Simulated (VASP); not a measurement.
**InBiP2: structure and properties in VASP**

What structure does InBiP2 take at this level, and what are its properties? The steps: rough relaxation of the start cell, relaxing cell and atoms (PBE), density, ELF and potential (PBE), band structure (PBE), total and projected DOS (PBE), core-level energies (PBE) and band structure (HSE06). The cell is invented: it takes the structure of COD entry 1010146, InP (space group 216 there), with some of its atoms replaced by other elements, volume scaled by an estimate. It may not be a known or stable phase.

Program: VASP 6.6.1. Level of theory: PBE; plane waves and PAW (Bi_d, In_d, P). Results are calculated unless marked as measured.

## Step 1: Starting point

Before any relaxation, the start is as follows. The structure is trigonal, space group R3m (No. 160). The conventional cell has a = 4.143 Å, b = 4.143 Å, c = 20.298 Å, α = 90.00°, β = 90.00°, γ = 120.00°. Nearest to Bi lie 4 P at 2.54 Å. In has 4 P at 2.54 Å nearest. P has 3 Bi at 2.54 Å and 1 In at 2.54 Å nearest. P has 3 In at 2.54 Å and 1 Bi at 2.54 Å nearest. It derives from InP. it takes the structure of COD entry 1010146, InP (space group 216 there), with some of its atoms replaced by other elements, volume scaled by an estimate. Farther neighbours are not listed.

Coordinates:

```cif
data_structure
_symmetry_space_group_name_H-M 'P 1'
_symmetry_Int_Tables_number 1
_cell_length_a 7.1765
_cell_length_b 7.1765
_cell_length_c 7.1765
_cell_angle_alpha 33.557
_cell_angle_beta 33.557
_cell_angle_gamma 33.557
_cell_volume 100.60
loop_
_atom_site_label
_atom_site_type_symbol
_atom_site_fract_x
_atom_site_fract_y
_atom_site_fract_z
_atom_site_occupancy
Bi1 Bi 0.50000 0.50000 0.50000 1
In2 In 0.00000 0.00000 0.00000 1
P3 P 0.12500 0.12500 0.12500 1
P4 P 0.62500 0.62500 0.62500 1
```

## Step 2: Rough relaxation of the start cell

The start is only an estimate, so a cheap relaxation brings it near a minimum before any careful run. PBE, the usual starting point, adds the gradient of the density.

INCAR reads:

```
SYSTEM = InBiP2
PREC = Normal
ENCUT = 400
EDIFF = 1E-05
NELM = 60
ISMEAR = 0
SIGMA = 0.05
LREAL = .FALSE.
ALGO = Fast
GGA = PE
NBANDS = 25
LORBIT = 11
LWAVE = .FALSE.
LCHARG = .FALSE.
KPAR = 2
IBRION = 2
NSW = 40
ISIF = 3
EDIFFG = -0.04
```

POSCAR reads:

```
InBiP2
1.0
    2.0716860000      1.1960880000      6.7660980000
   -2.0716860000      1.1960880000      6.7660980000
    0.0000000000     -2.3921770000      6.7660980000
Bi In P
1 1 2
Direct
    0.5000000000      0.5000000000      0.5000000000
    0.0000000000      0.0000000000      0.0000000000
    0.1250000000      0.1250000000      0.1250000000
    0.6250000000      0.6250000000      0.6250000000
```

KPOINTS reads:

```
Automatic mesh
0
Gamma
5 5 5
0 0 0
```

The projector-augmented-wave data sets are Bi_d, In_d and P (PBE family, release 64).

Launch:

```console
> mpirun -np 2 vasp_std
```

What it wrote:

```text
[banner, memory and clock lines left out]
running    2 mpi-ranks, on    1 nodes
 distrk:  each k-point on    1 cores,    2 groups
 distr:  one band on    1 cores,    1 groups

 POSCAR found type information on POSCAR BiInP
 POSCAR found :  3 types and       4 ions
 LDA part: xc-table for (Slater+PW92), standard interpolation
 POSCAR, INCAR and KPOINTS ok, starting setup
 FFT: planning ... GRIDC
 FFT: planning ... GRID_SOFT
 FFT: planning ... GRID
 WAVECAR not read
 entering main loop
       N       E                     dE             d eps       ncg     rms          rms(c)
DAV:   1     0.320725576078E+03    0.32073E+03   -0.16073E+04   950   0.142E+03
DAV:   2     0.155022926677E+02   -0.30522E+03   -0.29974E+03   969   0.385E+02
DAV:   3    -0.153286165206E+02   -0.30831E+02   -0.30519E+02  1234   0.139E+02
DAV:   4    -0.164683810747E+02   -0.11398E+01   -0.11372E+01  1114   0.291E+01
DAV:   5    -0.165301624635E+02   -0.61781E-01   -0.61774E-01  1552   0.609E+00    0.760E+00
RMM:   6    -0.157081461273E+02    0.82202E+00   -0.13419E+00   978   0.670E+00    0.444E+00
RMM:   7    -0.156801901009E+02    0.27956E-01   -0.81526E-01  1035   0.363E+00    0.191E+00
RMM:   8    -0.156684409204E+02    0.11749E-01   -0.73501E-02  1014   0.277E+00    0.393E-01
RMM:   9    -0.156709851022E+02   -0.25442E-02   -0.31738E-02  1330   0.113E+00    0.192E-01
RMM:  10    -0.156712268272E+02   -0.24172E-03   -0.36120E-03  1262   0.408E-01    0.144E-01
RMM:  11    -0.156713095545E+02   -0.82727E-04   -0.56737E-04  1064   0.169E-01    0.266E-02
RMM:  12    -0.156713094041E+02    0.15044E-06   -0.17949E-04  1043   0.884E-02    0.197E-02
RMM:  13    -0.156713118991E+02   -0.24951E-05   -0.39070E-05   764   0.420E-02
   1 F= -.15671312E+02 E0= -.15670780E+02  d E =-.156713E+02
 curvature:   0.00 expect dE= 0.000E+00 dE for cont linesearch  0.000E+00
 trial: gam= 0.00000 g(F)=  0.260E+00 g(S)=  0.289E+01 ort = 0.000E+00 (trialstep = 0.100E+01)
 search vector abs. value=  0.315E+01
 bond charge predicted
       N       E                     dE             d eps       ncg     rms          rms(c)
DAV:   1    -0.423744637617E+02   -0.26703E+02   -0.11101E+03  1210   0.646E+02    0.360E+01
RMM:   2    -0.221036549312E+02    0.20271E+02   -0.55460E+01  1060   0.919E+01    0.133E+01
RMM:   3    -0.163834541566E+02    0.57202E+01   -0.23156E+01  1033   0.594E+01    0.927E+00
RMM:   4    -0.165726522186E+02   -0.18920E+00   -0.39609E+00  1219   0.175E+01    0.469E+00
RMM:   5    -0.164317528304E+02    0.14090E+00   -0.11654E+00  1167   0.111E+01    0.251E+00
RMM:   6    -0.164452413478E+02   -0.13489E-01   -0.23704E-01  1262   0.401E+00    0.672E-01
RMM:   7    -0.164496566848E+02   -0.44153E-02   -0.46480E-02  1430   0.159E+00    0.766E-01
RMM:   8    -0.164497327001E+02   -0.76015E-04   -0.90300E-03  1278   0.750E-01    0.792E-01
RMM:   9    -0.164507283071E+02   -0.99561E-03   -0.45955E-03  1098   0.626E-01    0.132E+00
RMM:  10    -0.164524816486E+02   -0.17533E-02   -0.27501E-03  1289   0.407E-01    0.171E+00
RMM:  11    -0.164496444599E+02    0.28372E-02   -0.30060E-03   958   0.512E-01    0.112E+00
RMM:  12    -0.164506102403E+02   -0.96578E-03   -0.60272E-04  1017   0.241E-01    0.141E+00
RMM:  13    -0.164527573458E+02   -0.21471E-02   -0.14523E-03   979   0.321E-01    0.189E+00
RMM:  14    -0.164489425758E+02    0.38148E-02   -0.64937E-03  1279   0.718E-01    0.640E-01
RMM:  15    -0.164485609469E+02    0.38163E-03   -0.19220E-03  1066   0.365E-01    0.856E-02
RMM:  16    -0.164485890087E+02   -0.28062E-04   -0.27938E-04  1184   0.120E-01    0.795E-02
RMM:  17    -0.164485940493E+02   -0.50407E-05   -0.58368E-05   769   0.612E-02
   2 F= -.16448594E+02 E0= -.16447301E+02  d E =-.777282E+00
[... from here on, the cycles between the ionic steps are left out ...]
   3 F= -.16633586E+02 E0= -.16632499E+02  d E =-.962274E+00
   4 F= -.16663829E+02 E0= -.16662750E+02  d E =-.302435E-01
   5 F= -.16697553E+02 E0= -.16696398E+02  d E =-.639671E-01
   6 F= -.16721973E+02 E0= -.16721406E+02  d E =-.244204E-01
   7 F= -.16740523E+02 E0= -.16740160E+02  d E =-.429701E-01
   8 F= -.16758947E+02 E0= -.16758946E+02  d E =-.184236E-01
   9 F= -.16768841E+02 E0= -.16768841E+02  d E =-.283177E-01
  10 F= -.16769820E+02 E0= -.16769820E+02  d E =-.292969E-01
  11 F= -.16778578E+02 E0= -.16778578E+02  d E =-.875816E-02
  12 F= -.16780726E+02 E0= -.16780726E+02  d E =-.109063E-01
  13 F= -.16785816E+02 E0= -.16785816E+02  d E =-.508945E-02
  14 F= -.16786085E+02 E0= -.16786085E+02  d E =-.535877E-02
  15 F= -.16786096E+02 E0= -.16786096E+02  d E =-.536974E-02
 curvature:  -1.00 expect dE=-0.371E-03 dE for cont linesearch -0.129E-06
 trial: gam= 0.07440 g(F)=  0.261E-03 g(S)=  0.109E-03 ort = 0.347E-04 (trialstep = 0.126E+01)
 search vector abs. value=  0.427E-03
 bond charge predicted
       N       E                     dE             d eps       ncg     rms          rms(c)
DAV:   1    -0.167874676909E+02   -0.13647E-02   -0.58755E-02  1269   0.274E+00    0.217E-01
RMM:   2    -0.167865845838E+02    0.88311E-03   -0.26906E-03  1026   0.592E-01    0.869E-02
RMM:   3    -0.167864152639E+02    0.16932E-03   -0.10299E-03  1116   0.332E-01    0.190E-02
RMM:   4    -0.167864259648E+02   -0.10701E-04   -0.18723E-04  1093   0.103E-01    0.219E-02
RMM:   5    -0.167864281823E+02   -0.22175E-05   -0.30674E-05   676   0.479E-02
  16 F= -.16786428E+02 E0= -.16786428E+02  d E =-.332169E-03
 trial-energy change:   -0.000332  1 .order   -0.000332   -0.000468   -0.000196
 step:   2.1631(harm=  2.1631)  dis= 0.00461  next Energy=   -16.786499 (dE=-0.403E-03)
 reached required accuracy - stopping structural energy minimisation
```

It took 3.6 min on 2 MPI ranks of AMD EPYC 7R43, shared host; peak memory 0.41 GiB; 7.1 min of CPU time.

Lines that name or quote the potential files are left out of all logs, and their timing lines are given in words.

From OUTCAR (step 2):

```text
ion  position               nearest neighbor table
   1  0.500  0.500  0.500-   3 2.54   4 2.54   3 2.54   3 2.54
   2  0.000  0.000  0.000-   4 2.54   3 2.54   4 2.54   4 2.54
   3  0.125  0.125  0.125-   1 2.54   2 2.54   1 2.54   1 2.54
   4  0.625  0.625  0.625-   2 2.54   1 2.54   2 2.54   2 2.54

  LATTYP: Found a trigonal (rhomboedric) cell.
 ALAT       =     7.1765306055
 COS(alpha) =     0.8333333234

 Subroutine GETGRP returns: Found  6 space group operations
 (whereof  6 operations were pure point group operations)

The static configuration has the point symmetry C_3v.

 Found     19 irreducible k-points:

   k-points           NKPTS =     19   k-points in BZ     NKDIM =     19   number of bands    NBANDS=     25

   dimension x,y,z NGX =    36 NGY =   36 NGZ =   36
   dimension x,y,z NGXF=    72 NGYF=   72 NGZF=   72

   ENCUT  =  400.0 eV  29.40 Ry    5.42 a.u.  11.70 11.70 11.70*2*pi/ulx,y,z

   NELECT =      38.0000    total number of electrons

 k-points in reciprocal lattice and weights: Automatic mesh
   0.00000000  0.00000000  0.00000000       0.008
   0.20000000  0.00000000  0.00000000       0.048
   0.40000000  0.00000000 -0.00000000       0.048
   0.20000000  0.20000000  0.00000000       0.048
   0.40000000  0.20000000  0.00000000       0.096
  -0.40000000  0.20000000  0.00000000       0.096
  -0.20000000  0.20000000  0.00000000       0.048
   0.40000000  0.40000000  0.00000000       0.048
  -0.40000000  0.40000000  0.00000000       0.048
[...]
0.40000000  0.40000000  0.40000000       0.016
  -0.40000000  0.40000000  0.40000000       0.048

 average (electrostatic) potential at core
       1-106.7643       2 -96.4250       3 -84.1430       4 -83.3393

 E-fermi :   4.6436

 k-point     1 :       0.0000    0.0000    0.0000
  band No.  band energies     occupation
    ...
     15       2.8039      2.00000
     16       2.8039      2.00000
     17       3.1992      2.00000
     18       4.1320      2.00000
     19       4.1320      2.00000
     20       4.9159      0.00000
     21       6.2484      0.00000
     22       6.3136      0.00000
     23       6.3136      0.00000
     24       8.9998      0.00000
    ...

 k-point     2 :       0.2000    0.0000    0.0000
  band No.  band energies     occupation
    ...
     15       1.6467      2.00000
     16       2.3243      2.00000
     17       2.8067      2.00000
     18       3.5765      2.00000
     19       3.8193      2.00000
     20       5.3110      0.00000
     21       6.6269      0.00000
     22       6.9854      0.00000
     23       7.3368      0.00000
     24       8.7143      0.00000
    ...

 k-point     3 :       0.4000    0.0000   -0.0000
  band No.  band energies     occupation
    ...
     15       0.6237      2.00000
     16       1.6814      2.00000
     17       1.7520      2.00000
     18       2.9380      2.00000
     19       4.3682      2.00000
     20       5.1920      0.00000
     21       6.7227      0.00000
     22       7.2490      0.00000
     23       7.5832      0.00000
     24       8.1351      0.00000
    ...

  Total        0.0231430      0.0231430     -0.0732822     -0.0000000      0.0000000      0.0000000
  in kB        0.3062646      0.3062645     -0.9697850     -0.0000000      0.0000000      0.0000000
  external PRESSURE =      -0.1190853 kB  Pullay stress =       0.0000000 kB

  energy-cutoff  :      400.00
  volume of cell :      121.07
      direct lattice vectors                 reciprocal lattice vectors
     2.104930968  1.215281928  7.888004709     0.237537481  0.137142345  0.042258264
    -2.104930968  1.215281928  7.888004709    -0.237537481  0.137142345  0.042258264
    -0.000000000 -2.430565033  7.888004739     0.000000000 -0.274284689  0.042258244

 POSITION                                       TOTAL-FORCE (eV/Angst)
 -----------------------------------------------------------------------------------
     -0.00000     -0.00000     11.85693        -0.000000     -0.000000      0.014416
     -0.00000     -0.00000      0.03334         0.000000      0.000000     -0.017841
     -0.00000     -0.00000      2.68407        -0.000000     -0.000000      0.027660
     -0.00000     -0.00000     15.00568         0.000000      0.000000     -0.024236
 -----------------------------------------------------------------------------------
    total drift:                               -0.000000      0.000006     -0.017047

  FREE ENERGIE OF THE ION-ELECTRON SYSTEM (eV)
  ---------------------------------------------------
  free  energy   TOTEN  =       -16.7864281823 eV

  energy  without entropy=      -16.7864281823  energy(sigma->0) =      -16.78642818

 reached required accuracy - stopping structural energy minimisation

 total charge
# of ion       s       p       d       tot
------------------------------------------
    1        1.593   1.204   9.926  12.723
    2        0.831   0.699   9.893  11.423
    3        1.075   1.383   0.000   2.457
    4        1.052   1.436   0.000   2.488
--------------------------------------------------
tot          4.550   4.722  19.819  29.091

[... 3 further parts left out ...]
```

CONTCAR:

```
InBiP2
   1.00000000000000
     2.1049309675482237    1.2152819283839296    7.8880047085785598
    -2.1049309675482237    1.2152819283839296    7.8880047085785598
    -0.0000000000000000   -2.4305650330844837    7.8880047385790961
  Bi              In              P
     1     1     2
Direct
     0.5010533852146115    0.5010533852146115    0.5010533852182099
     0.0014087319611459    0.0014087319611459    0.0014087319553260
     0.1134239769893582    0.1134239769893582    0.1134239768950972
     0.6341139058348846    0.6341139058348846    0.6341139059313669
```

The gap is read on the k-mesh alone, so it is an upper bound where the band edges lie off the mesh. This relaxation is a rough one on cheap settings, only to bring the start near its minimum. After so large a change of volume the plane waves of the start cell no longer fit, so the final stress carries a basis-set error. The run keeps the 6 symmetry operations of its start, so it cannot find a distortion of lower symmetry.

The steps of the relaxation:

```
step  energy less that of the first step (eV)  largest force (eV/Å)  pressure (GPa)  volume (Å³)
   1                                   0.0000                1.7353           14.24       100.60
   2                                  -0.7773                0.2816           -4.41       136.77
   3                                  -0.9623                0.6161           -0.37       123.75
   4                                  -0.9925                0.4377           -0.30       123.01
   5                                  -1.0262                0.1783            0.23       121.26
   6                                  -1.0507                0.1851           -0.09       121.80
   7                                  -1.0692                0.3868           -0.45       122.60
   8                                  -1.0876                0.3640           -0.18       121.76
   9                                  -1.0975                0.3541            0.12       120.89
  10                                  -1.0985                0.3520            0.29       120.45
  11                                  -1.1073                0.2111           -0.09       121.23
  12                                  -1.1094                0.1971           -0.29       121.83
  13                                  -1.1145                0.0752           -0.04       121.06
  14                                  -1.1148                0.0569            0.03       120.89
  15                                  -1.1148                0.0536            0.07       120.85
  16                                  -1.1151                0.0277           -0.01       121.07
```

```
     cell as run  before  after   change
           a (Å)   7.177  8.254  +15.0 %
           b (Å)   7.177  8.254  +15.0 %
           c (Å)   7.177  8.254  +15.0 %
           α (°)   33.56  29.55  -11.9 %
           β (°)   33.56  29.55  -11.9 %
           γ (°)   33.56  29.55  -11.9 %
volume (Å³/atom)   25.15  30.27  +20.4 %
```

The atoms that moved most (Å, as changes of fractional coordinates times the final cell):

```
atom     dx     dy      dz  length
  P3  0.000  0.000  -0.274   0.274
  P4  0.000  0.000   0.216   0.216
 In2  0.000  0.000   0.033   0.033
 Bi1  0.000  0.000   0.025   0.025
```

The relaxed structure:

```xyz
4
Lattice="2.1049 1.2153 7.8880 -2.1049 1.2153 7.8880 0.0000 -2.4306 7.8880" Properties=species:S:1:pos:R:3 pbc="T T T"
Bi    0.0000    0.0000   11.8569
In    0.0000    0.0000    0.0333
P     0.0000    0.0000    2.6841
P     0.0000    0.0000   15.0057
```

This step gave:

```
electrons                       : 38
bands                           : 25
irreducible k-points            : 19
symmetry operations             : 6
free energy (TOTEN)             : -16.79 eV
Fermi energy                    : 4.644 eV
pressure                        : -0.01191 GPa
metallic                        : no
valence top at k                : -0.4, 0.4, 0.4
conduction bottom at k          : -0.4, -0.4, 0.2
least direct gap at k           : 0.4, 0.2, 0.2
SCF cycles over all ionic steps : 141
gap on the k-mesh               : 0.5064 eV
least direct gap on the k-mesh  : 0.7438 eV
```

It ends with a largest force of 0.028 eV/Å and a pressure of -0.01 GPa.

[end of part 1 of 5]

[Lines on the potential files, build, host, timing and source positions are cut from VASP's logs without a mark.]

[Logs are printed without paths, hosts, clocks, repeated set-up lines and the standing remarks that a program may print on its own settings, such as how far it seeks lower states.]

[Hosts, paths, dates, database ids (printed as entryN), source tags and the programs' standing remarks are cut or masked in the printed files.]

[A measured line is paired with the nearest computed mode of its activity, which favours agreement.]

[In band tables of VASP the shares of atoms and orbitals are scaled to a sum of 1 inside the atoms' spheres.]
